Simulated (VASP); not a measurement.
# Te with and without spin-orbit coupling

What does spin-orbit coupling change in Te, and what does it cost? All runs use LDA. The start is a computed cell from the Materials Project.

Method: LDA; plane waves and PAW (Te), in the first sound run; inputs show where later runs differ, in VASP 6.6.1.

### Step 1. Set-up

Symmetry: C2/m, No. 12, monoclinic system. The conventional cell has a = 7.641 Å, b = 4.296 Å, c = 5.977 Å, α = 90.00°, β = 90.90°, γ = 90.00°. Nearest to Te lie 5 Te at 3.03 to 3.31 Å. Te has 6 Te at 3.09 to 3.31 Å nearest.

### Step 2. Reference run

A single point writes out density, ELF and potential. LDA, the lowest rung, knows the local density alone.

Input file INCAR:

```
SYSTEM = Te
PREC = Accurate
ENCUT = 400
EDIFF = 1E-06
NELM = 100
ISMEAR = -1
SIGMA = 0.05
LREAL = .FALSE.
ALGO = Normal
GGA = CA
NBANDS = 15
LORBIT = 11
LWAVE = .FALSE.
LCHARG = .TRUE.
ISIF = 2
LELF = .TRUE.
LVHAR = .TRUE.
```

Input file POSCAR:

```
Te
1.0
    3.8202894285     -2.1482026000      0.0000000000
    3.8202894285      2.1482026000      0.0000000000
   -0.0942908673      0.0000000000      5.9760906531
Te
3
Direct
    0.6905533900      0.6905533900      0.6611905100
    0.3094466100      0.3094466100      0.3388094900
    0.0000000000      0.0000000000      0.0000000000
```

Input file KPOINTS:

```
Automatic mesh
0
Gamma
7 7 5
0 0 0
```

The projector-augmented-wave data sets are Te (LDA family, release 64).

Started as:

```sh
$ mpirun -np 4 vasp_std
```

The program printed:

```text
[banner, memory and clock lines left out]
running    4 mpi-ranks, on    1 nodes
 distrk:  each k-point on    4 cores,    1 groups
 distr:  one band on    1 cores,    4 groups

 POSCAR found type information on POSCAR Te
 POSCAR found :  1 types and       3 ions
 LDA part: xc-table for (Slater(with rela. corr.)+CA(PZ))
 , standard interpolation
|                                                                             |
|           W    W    AA    RRRRR   N    N  II  N    N   GGGG   !!!           |
|           W    W   A  A   R    R  NN   N  II  NN   N  G    G  !!!           |
|           W    W  A    A  R    R  N N  N  II  N N  N  G       !!!           |
|           W WW W  AAAAAA  RRRRR   N  N N  II  N  N N  G  GGG   !            |
|           WW  WW  A    A  R   R   N   NN  II  N   NN  G    G                |
|           W    W  A    A  R    R  N    N  II  N    N   GGGG   !!!           |
|                                                                             |
|     The number of bands has been changed from the values supplied in        |
|     The orbitals not found in the WAVECAR file will be initialized with     |
|     random numbers, which is usually adequate. For correlated               |
|     calculations, however, you should redo the groundstate calculation.     |
|     I found NBANDS = 15. Now, NBANDS = 16.                                  |
|                                                                             |

 POSCAR, INCAR and KPOINTS ok, starting setup
 FFT: planning ... GRIDC
 FFT: planning ... GRID_SOFT
 FFT: planning ... GRID
 WAVECAR not read
 entering main loop
       N       E                     dE             d eps       ncg     rms          rms(c)
DAV:   1     0.574553061303E+02    0.57455E+02   -0.54646E+03  2304   0.713E+02
DAV:   2    -0.780864071724E+01   -0.65264E+02   -0.62142E+02  3120   0.125E+02
DAV:   3    -0.112650683848E+02   -0.34564E+01   -0.34426E+01  2784   0.313E+01
DAV:   4    -0.113213533629E+02   -0.56285E-01   -0.56281E-01  3584   0.485E+00
DAV:   5    -0.113218646934E+02   -0.51133E-03   -0.51133E-03  2976   0.381E-01    0.124E+01
DAV:   6    -0.112943522625E+02    0.27512E-01   -0.39675E-02  2920   0.106E+00    0.758E+00
DAV:   7    -0.112886801114E+02    0.56722E-02   -0.30252E-02  2960   0.947E-01    0.625E-01
DAV:   8    -0.112881638880E+02    0.51622E-03   -0.33605E-03  2928   0.347E-01    0.239E-01
DAV:   9    -0.112879667192E+02    0.19717E-03   -0.51576E-04  3048   0.127E-01    0.102E-01
DAV:  10    -0.112879528926E+02    0.13827E-04   -0.16781E-04  2928   0.636E-02    0.344E-02
DAV:  11    -0.112879486394E+02    0.42532E-05   -0.27745E-05  2784   0.290E-02    0.146E-02
DAV:  12    -0.112879486218E+02    0.17623E-07   -0.14702E-06  2576   0.736E-03
   1 F= -.11287949E+02 E0= -.11284173E+02  d E =-.755182E-02
```

It took 23 s on 4 MPI ranks of Intel Xeon Platinum 8259CL at 2.50GHz (Skylake/Cascade Lake), shared host; peak memory 0.54 GiB.

The logs omit lines about the potential files and the build; timing stands in the text.

From OUTCAR (step 2):

```text
ion  position               nearest neighbor table
   1  0.691  0.691  0.661-   2 3.03   2 3.03   3 3.09   3 3.31   3 3.31   2 3.47
   2  0.309  0.309  0.339-   1 3.03   1 3.03   3 3.09   3 3.31   3 3.31   1 3.47
   3  0.000  0.000  0.000-   1 3.09   2 3.09   1 3.31   1 3.31   2 3.31   2 3.31

  LATTYP: Found a base centered monoclinic cell.
 ALAT       =     7.6405788570
 B/A-ratio  =     0.5623140969
 C/A-ratio  =     0.7822489081
 COS(beta)  =    -0.0157760547

 Subroutine GETGRP returns: Found  4 space group operations
 (whereof  4 operations were pure point group operations)

The static configuration has the point symmetry C_2h.

 Found     72 irreducible k-points:

   k-points           NKPTS =     72   k-points in BZ     NKDIM =     72   number of bands    NBANDS=     16

   dimension x,y,z NGX =    30 NGY =   30 NGZ =   40
   dimension x,y,z NGXF=    60 NGYF=   60 NGZF=   80

   ENCUT  =  400.0 eV  29.40 Ry    5.42 a.u.   7.15  7.15  9.75*2*pi/ulx,y,z

   NELECT =      18.0000    total number of electrons

 k-points in reciprocal lattice and weights: Automatic mesh
   0.00000000  0.00000000  0.00000000       0.004
   0.14285714  0.00000000  0.00000000       0.016
   0.28571429  0.00000000  0.00000000       0.016
   0.42857143  0.00000000  0.00000000       0.016
   0.14285714  0.14285714  0.00000000       0.008
   0.28571429  0.14285714  0.00000000       0.016
   0.42857143  0.14285714  0.00000000       0.016
  -0.42857143  0.14285714 -0.00000000       0.016
  -0.28571429  0.14285714 -0.00000000       0.016
[...]
-0.14285714 -0.28571429  0.40000000       0.016
  -0.14285714 -0.14285714  0.40000000       0.008

 average (electrostatic) potential at core
       1 -89.5441       2 -89.5441       3 -89.3011

 E-fermi :   6.3200

 k-point     1 :       0.0000    0.0000    0.0000
  band No.  band energies     occupation
    ...
      5       3.6135      2.00000
      6       4.0464      2.00000
      7       4.2557      2.00000
      8       4.6663      2.00000
      9       4.8824      2.00000
     10       7.2483      0.00000
     11       7.2829      0.00000
     12       7.8155      0.00000
     13      10.9946      0.00000
     14      11.3940      0.00000
    ...

 k-point     2 :       0.1429    0.0000    0.0000
  band No.  band energies     occupation
    ...
      5       2.9524      2.00000
      6       3.3606      2.00000
      7       5.0436      2.00000
      8       5.1744      2.00000
      9       6.0892      1.98041
     10       6.4908      0.06359
     11       7.0525      0.00000
     12       7.4793      0.00000
     13      10.4965      0.00000
     14      11.1714      0.00000
    ...

 k-point     3 :       0.2857    0.0000    0.0000
  band No.  band energies     occupation
    ...
      5       2.1416      2.00000
      6       2.7026      2.00000
      7       4.3225      2.00000
      8       5.5232      2.00000
      9       5.6737      2.00000
     10       6.6790      0.00152
     11       6.9952      0.00000
     12       8.3002      0.00000
     13       9.3893      0.00000
     14      11.8756      0.00000
    ...

  Total       -1.6691321     -1.5318130     -1.9137184      0.0000000      0.0000000     -0.0121873
  in kB      -27.2635630    -25.0205959    -31.2586296      0.0000000      0.0000000     -0.1990667
  external PRESSURE =     -27.8475962 kB  Pullay stress =       0.0000000 kB

  energy-cutoff  :      400.00
  volume of cell :       98.09
      direct lattice vectors                 reciprocal lattice vectors
     3.820289429 -2.148202600  0.000000000     0.130880136 -0.232752721  0.002065029
     3.820289429  2.148202600  0.000000000     0.130880136  0.232752721  0.002065029
    -0.094290867  0.000000000  5.976090653     0.000000000  0.000000000  0.167333472

 POSITION                                       TOTAL-FORCE (eV/Angst)
 -----------------------------------------------------------------------------------
      5.21388      0.00000      3.95133        -0.073780      0.000000      0.033951
      2.33240      0.00000      2.02476         0.073780      0.000000     -0.033951
      0.00000      0.00000      0.00000        -0.000000     -0.000000      0.000000
 -----------------------------------------------------------------------------------
    total drift:                               -0.000000     -0.000000     -0.000000

  FREE ENERGIE OF THE ION-ELECTRON SYSTEM (eV)
  ---------------------------------------------------
  free  energy   TOTEN  =       -11.2879486218 eV

  energy  without entropy=      -11.2803968057  energy(sigma->0) =      -11.28417271

 total charge
# of ion       s       p       d       tot
------------------------------------------
    1        1.449   1.783   0.046   3.279
    2        1.449   1.783   0.046   3.279
    3        1.445   1.797   0.040   3.281
--------------------------------------------------
tot          4.343   5.363   0.133   9.839

[... 3 further parts left out ...]
```

This mesh shows a gap, but another run on the same cell finds none, so it misses the points where the bands meet. At this level the cell is under a tension of 2.8 GPa, so at these settings it is away from equilibrium.

Numbers from this step:

| Quantity | Value |
| --- | --- |
| SCF cycles | 12 |
| electrons | 18 |
| bands | 16 |
| irreducible k-points | 72 |
| symmetry operations | 4 |
| free energy (TOTEN) | -11.29 eV |
| energy at zero smearing | -11.28 eV |
| Fermi energy | 6.32 eV |
| pressure | -2.785 GPa |

Force by atom:

| atom | x (eV/Å) | y (eV/Å) | z (eV/Å) | size |
| --- | --- | --- | --- | --- |
| Te1 | -0.0738 | 0.0000 | 0.0340 | 0.0812 |
| Te2 | 0.0738 | 0.0000 | -0.0340 | 0.0812 |
| Te3 | 0.0000 | 0.0000 | 0.0000 | 0.0000 |

Electrostatic potential energy in the ac plane of the conventional cell at fractional y = 0.000, with atoms of Te within 0.2 Å of it. With pseudopotentials it is smooth inside the atoms' cores, unlike the true potential.

Ten even steps from '0' (-96 eV) to '9' (4 eV), each cell a mean:
```
015999999999999999730
248999999999999999863
789999999999987789987
999999999999742368999
999999999999510037999
999999999998510027999
999999999999621158999
999998889999875689999
999985346999999999999
999961003899999999999
999850002799999999999
999962014899999999999
999986558999999999999
578999899999999999986
126999999999999999841
015899999999999999720
```
Columns run along a (7.6 Å; values clipped at the 3rd and 97th percentile), rows up along c (6.0 Å), edges of the conventional cell, whose origin can differ from the input's. Atoms in or near the plane, at fractional coordinates: Te at (0.69, 0.66), Te at (0.31, 0.34), Te at (0.00, 0.00).

Valence density in the ac plane of the conventional cell at fractional y = 0.000, with atoms of Te within 0.2 Å of it. It is the smooth field of the valence electrons, not physical close to the nuclei.

Values in e/Å³, 9 rows by 16 columns, each cell a mean:
```
 0.17  0.46  0.30  0.10  0.04  0.03  0.03  0.04  0.06  0.08  0.10  0.11  0.14  0.25  0.45  0.27
 0.36  0.28  0.14  0.06  0.03  0.02  0.02  0.04  0.11  0.26  0.39  0.42  0.39  0.30  0.28  0.34
 0.08  0.07  0.06  0.05  0.04  0.03  0.03  0.07  0.22  0.48  0.20  0.00  0.43  0.39  0.16  0.09
 0.03  0.04  0.06  0.10  0.13  0.13  0.10  0.10  0.23  0.49  0.28  0.12  0.43  0.31  0.11  0.04
 0.02  0.05  0.13  0.30  0.42  0.43  0.37  0.21  0.15  0.24  0.35  0.37  0.29  0.14  0.06  0.03
 0.04  0.08  0.25  0.45  0.09 -0.03  0.46  0.35  0.12  0.07  0.08  0.09  0.08  0.06  0.04  0.03
 0.13  0.15  0.29  0.49  0.29  0.23  0.47  0.29  0.09  0.03  0.03  0.03  0.04  0.06  0.09  0.11
 0.42  0.37  0.28  0.29  0.34  0.33  0.24  0.12  0.05  0.03  0.02  0.02  0.05  0.13  0.30  0.42
-0.03  0.42  0.34  0.14  0.09  0.07  0.06  0.05  0.05  0.04  0.03  0.03  0.07  0.23  0.47  0.14
```
Columns run along a (7.6 Å), rows up along c (6.0 Å), edges of the conventional cell, whose origin can differ from the input's. Atoms in or near the plane, at fractional coordinates: Te at (0.69, 0.66), Te at (0.31, 0.34), Te at (0.00, 0.00).

ELF in the ac plane of the conventional cell at fractional y = 0.000, with atoms of Te within 0.2 Å of it. It is the smooth field of the valence electrons, not physical close to the nuclei.

Ten even steps from '0' (0.02) to '9' (0.89), each cell a mean:
```
799841000000011235887
999730000001345555788
887410000014688887678
654200000037999998645
211000000159998899732
000011111159997799730
000124553248998888520
001357887535899886310
003688899843567653100
014898789962123321000
025898789972000000000
335899889962000000123
765789998731000002467
887667776310000014799
888644432100000026899
788741100000000026897
```
Columns run along a (7.6 Å), rows up along c (6.0 Å), edges of the conventional cell, whose origin can differ from the input's. Atoms in or near the plane, at fractional coordinates: Te at (0.69, 0.66), Te at (0.31, 0.34), Te at (0.00, 0.00).

The pressure is -2.78 GPa and the largest force 0.081 eV/Å, so the cell is not at a minimum at these settings.

(Continued in part 2 of 4.)

[Lines on the potential files, build, host, timing and source positions are cut from VASP's logs without a mark.]

[Logs are printed without paths, hosts, clocks, repeated set-up lines and the standing remarks that a program may print on its own settings, such as how far it seeks lower states.]

[Hosts, paths, dates, database ids (printed as entryN), source tags and the programs' standing remarks are cut or masked in the printed files.]

[A measured line is paired with the nearest computed mode of its activity, which favours agreement.]

[In band tables of VASP the shares of atoms and orbitals are scaled to a sum of 1 inside the atoms' spheres.]
